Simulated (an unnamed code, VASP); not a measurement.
# Cross-check of SnS2 between VASP and the unnamed code, part 2 of 2

Aim: how closely do two programs agree when they are given the same cell, functional and k mesh? The cell is taken from a series of runs on this material, whose earlier steps may have relaxed, scaled, displaced or heated it; both programs get it as it stands.

VASP 6.6.1 and the unnamed code.

So far: The structure; VASP: zone-centre phonons, PBE.

## 3. The unnamed code: zone-centre phonons, PBE

Level of this step: the unnamed code beside VASP: Kohn-Sham DFT, plane waves, PBE (unnamed code).

The unnamed code runs on its PAW soft_1 files.

The same cell, functional and mesh now go to the unnamed code, which takes its cutoff from its data sets.

File input.yaml:

```yaml
crystal:
  lattice:
    - [3.7954177182, 0.0, 0.0]
    - [-1.8977088591, 3.2869281619, 0.0]
    - [0.0, 0.0, 30.0]
  atoms:
    - { symbol: Sn, position: [0.3333333333, 0.6666666667, 0.3333333333] }
    - { symbol: S, position: [0.6666666667, 0.3333333333, 0.386822428] }
    - { symbol: S, position: [0.6666666667, 0.3333333333, 0.2798442386] }
  periodic: [true, true, false]
kpoints:
  mp_grid: { grid: [9, 9, 1] }
hamiltonian:
  xc: pbe
  pseudopotentials: { kind: paw, paw: { folder: soft_1 } }
scf:
  occupations: { method: fixed }
output:
  eigenvalues: true
phonons:
  method: dfpt
```

On the command line:

```bash
$ dft run input.yaml --threads 4 --pin off --max-ram 16384MiB --backend cpu --events-out ev --progress --plain --runs-dir out
```

Numbers of over 12 decimals in the logs are rounded to 6 here.

The log of the run:

```text
Engine: dft, aarch64-unknown-linux-gnu
Pseudopotentials: kind: paw
Pseudopotential: Sn, paw, valence charge 14, recommended cutoff 420 eV (normal), soft_1/Sn.paw
Pseudopotential: S, paw, valence charge 6, recommended cutoff 420 eV (normal), soft_1/S.paw
Functional definition: PBE
  parameter kappa = 0.804
  parameter beta = 0.066725
  exchange = pbe_x(kappa = kappa, mu = beta*pi^2/3)
  correlation = pbe_c(beta = beta)
Crystal: 3 atoms, lattice volume = 374.258 Å³
Basis set: ecut = 420 eV, 7301 PW (Γ), exchange–correlation on 54×54×432 points (8 copies of the dense FFT grid, shifted against one another)
Bands: 17, of which v1, the nominal top of the filled ones, is band 13 counted from 1 (12 counted from 0)
Symmetry: 12 space group operations
k-points: 25 of 81 (irreducible under 2 space group operations, time reversal used)
Non-local potential: Sn, projectors of the file, l = 0: 2, l = 1: 2, l = 2: 2, l = 3: 1
Non-local potential: S, projectors of the file, l = 0: 2, l = 1: 2, l = 2: 1
PAW form: soft (Blöchl's): semilocal exchange-correlation on the pseudo side does not see the compensation charge
PAW one-centre angular grid: Sn, 590 points (default); XC on 64 Gauss nodes
PAW one-centre angular grid: S, 110 points (default); XC on 64 Gauss nodes
Initial density: superposition of atomic densities (neutral atoms: chi_scale 0, normalization atom)
Initial wavefunctions: pseudopotential atomic-orbital guess
Functional: x = pbe(κ = 0.804, μ = 0.219515), c = pbe(β = 0.066725)
SCF iter   1: F=—  HF=-7829.213565 eV  |F-HF|=—  |Δ(HF+E_count)|=         —  Δρ=1.76e-2  dr2=2.49e0  ethr=3.10e-3  ⟨swp⟩=7.5  Hψ=2507  notcnv=0  defer=50
preconditioner: auto → none  [insulator: Δε(μ)=0.961 eV  Ē_g=14.675 eV  n_scr=16 (ndim 8)  ℏωp=9.8 eV  f_vac=0.760  ε∞_Penn≈1.4]
SCF iter   2: F=—  HF=-7828.763050 eV  |F-HF|=—  |Δ(HF+E_count)|=   4.51e-1  Δρ=1.02e-2  dr2=9.72e-1  ethr=3.10e-3  ⟨swp⟩=5.0  Hψ=1566  notcnv=0  defer=48
SCF iter   3: F=—  HF=-7828.528489 eV  |F-HF|=—  |Δ(HF+E_count)|=   2.35e-1  Δρ=4.50e-3  dr2=6.22e-2  ethr=3.10e-3  ⟨swp⟩=3.8  Hψ=915  notcnv=0  defer=50
SCF iter   4: F=—  HF=-7828.528047 eV  |F-HF|=—  |Δ(HF+E_count)|=   4.42e-4  Δρ=1.44e-3  dr2=5.65e-3  ethr=2.39e-4  ⟨swp⟩=3.2  Hψ=928  notcnv=0  defer=50
SCF iter   5: F=—  HF=-7828.527927 eV  |F-HF|=—  |Δ(HF+E_count)|=   1.20e-4  Δρ=2.72e-4  dr2=2.05e-4  ethr=2.17e-5  ⟨swp⟩=4.2  Hψ=949  notcnv=0  defer=50
SCF iter   6: F=—  HF=-7828.527974 eV  |F-HF|=—  |Δ(HF+E_count)|=   4.69e-5  Δρ=5.18e-5  dr2=5.95e-6  ethr=7.89e-7  ⟨swp⟩=2.6  Hψ=813  notcnv=0  defer=50
SCF iter   7: F=—  HF=-7828.527982 eV  |F-HF|=—  |Δ(HF+E_count)|=   7.53e-6  Δρ=1.28e-5  dr2=3.43e-7  ethr=2.29e-8  ⟨swp⟩=3.2  Hψ=888  notcnv=0  defer=50
SCF iter   8: F=—  HF=-7828.528029 eV  |F-HF|=—  |Δ(HF+E_count)|=   4.73e-5  Δρ=2.06e-6  dr2=3.25e-8  ethr=1.32e-9  ⟨swp⟩=3.1  Hψ=943  notcnv=0  defer=50
SCF iter   9: F=—  HF=-7828.528029 eV  |F-HF|=—  |Δ(HF+E_count)|=   1.33e-8  Δρ=2.03e-7  dr2=2.28e-10  ethr=1.25e-10  ⟨swp⟩=3.0  Hψ=906  notcnv=0  defer=50
SCF iter  10: F=-7828.528029 eV  HF=-7828.528029 eV  |F-HF|=1.91e-11  |Δ(HF+E_count)|=  7.91e-11  Δρ=5.63e-8  dr2=1.31e-11  ethr=1.00e-12  ⟨swp⟩=21.6  Hψ=5222  notcnv=0
SCF 1 converged in 10 iterations: F = -7828.528029 eV  dr2 = 1.31e-11
  greatest PAW one-centre occupation: 0.993 electrons in one spin orbital (limit 2), on the Sn atom at site 0 (counted from 0), in its partial waves of l = 2
DFPT response loops at Γ: preconditioner auto → none (the input reference at scf.mixing.eps_inf says where Resta's filter doesn't serve); β = 0.50; Broyden in place of MSR1
SCF converged after 10 iterations
Free energy (F): -7828.528029 eV
Harris-Foulkes:  -7828.528029 eV  (|F-HF|=1.91e-11)
Internal energy: -7828.528029 eV  (E = F + TS)
E sigma→0 (E₀):  -7828.528029 eV
Fermi energy:    -6.525424 eV
--- Per-component energies (eV) ---
  E_band       = -462.096614
  E_kinetic    = 373.452765
  E_local      = -31334.227359  (includes V_loc(G=0)·N_el)
  E_nonlocal   = 213.702322
  E_hartree    = 15435.438588
  E_xc         = -299.695652
  E_vxc        = -240.447068  (∫ρ·V_xc dr)
  E_paw        = -5588.229867  (= ΣΔE_a)
  E_vpaw       = -345.454390  (= ΣTr[D̂ρ^β])
  E_aug_tail   = 0.000299  (compensation charges beyond the density's cutoff)
  E_ewald      = 13371.030876
  E_smearing   = -0.000000  (= −TS)
  E_closure    = -0.000000  (closes the sum)
  Σ components = -7828.528029   (vs F -7828.528029, Δ=0.00e0)
--- Band table (eV; the first three rows and the last of 25) ---
  k-point 0: bands = [... 9 lower, -7.5640, -7.5279, -6.7373, -6.7373, -6.0484, -2.6493, -2.0815, -2.0815]
  k-point 1: bands = [... 9 lower, -7.7481, -7.6186, -7.1031, -6.8016, -5.4793, -2.4951, -2.1416, -1.8513]
  k-point 2: bands = [... 9 lower, -8.4535, -8.1525, -7.0906, -6.9558, -5.2191, -2.9783, -1.4904, -1.4300]
  k-point 24: bands = [... 9 lower, -9.5172, -9.4673, -7.7457, -6.7139, -5.0884, -2.9313, -1.4898, -0.8040]
--- Phonons (Γ-DFPT): 4 representative perturbations + reference, on 25 of 81 k-points (Σ response iterations 18) ---
  k mesh reduced under 2 symmetry operations, with k and −k counted as one. Each operation leaves every solved perturbation unchanged. A smaller set is not used because it would not reduce the number of displacements times k-points to solve
  ASR residual: 1.378e-4 → 0.000e0 eV/Å²; symmetrization residual: 1.370e-5 eV/Å²
  ASR residual per site (eV/Å²): 1.38e-4 5.88e-5 5.88e-5
  Γ frequencies (cm⁻¹): -149.70 -149.70 0.00 0.00 0.00 155.34 155.34 296.24 337.88
  non-analytic LO–TO correction: not included (Born effective charges unavailable; polar crystals: no LO–TO splitting at Γ)
```

The job ended after 29 s (4 threads of Arm Neoverse V1, shared host; peak memory 1.1 GiB).

## 4. Differences

Known differences besides the potentials themselves: fixed occupations in the unnamed code, narrow Gaussian smearing in VASP; the unnamed code cuts the interaction across the vacuum, VASP repeats the sheet without a dipole correction; the cutoff is 420 eV in the unnamed code and 500 eV in VASP. Total energies have different zeros and are not compared.

Both answers:

```csv
quantity,unnamed code,VASP,difference
"optical mode 1 to 2 (imaginary, printed as negative) (cm⁻¹)",-149.7,-151.1,+1.4
optical mode 3 to 4 (cm⁻¹),155.3,154.4,+0.62 %
optical mode 5 (cm⁻¹),296.2,296.2,+0.02 %
optical mode 6 (cm⁻¹),337.9,337.5,+0.10 %
```

Modes are paired by rising frequency, not by their patterns, so a pair may set unlike modes beside each other; they are those without the splitting of longitudinal modes. Where the cell holds vacuum, a pressure given here is an average over it and none of the material.

## 5. Outcome

| Quantity | Value |
| --- | --- |
| r.m.s. difference of the optical zone-centre modes, each program's sorted by frequency (zone-centre phonons, PBE) | 0.97 cm⁻¹ |
| difference in optical mode 3 to 4 (zone-centre phonons, PBE) | +0.6 % |

**Reading.** The r.m.s. difference of the optical zone-centre modes, each program's sorted by frequency is 0.97 cm⁻¹ (zone-centre phonons, PBE). Among the rows given in per cent, the largest difference of the zone-centre phonons, PBE pair is in optical mode 3 to 4, +0.6 %. Such differences can come from data sets, numerical settings and the points named under the comparisons, not from the functional's error against experiment.

[Lines on the potential files, build, host, timing and source positions are cut from VASP's logs without a mark.]

[Logs are printed without paths, hosts, clocks, repeated set-up lines and the standing remarks that a program may print on its own settings, such as how far it seeks lower states.]

[Hosts, paths, dates, database ids (printed as entryN), source tags and the programs' standing remarks are cut or masked in the printed files.]

[VASP runs that did not converge can be left out without a line of their own.]
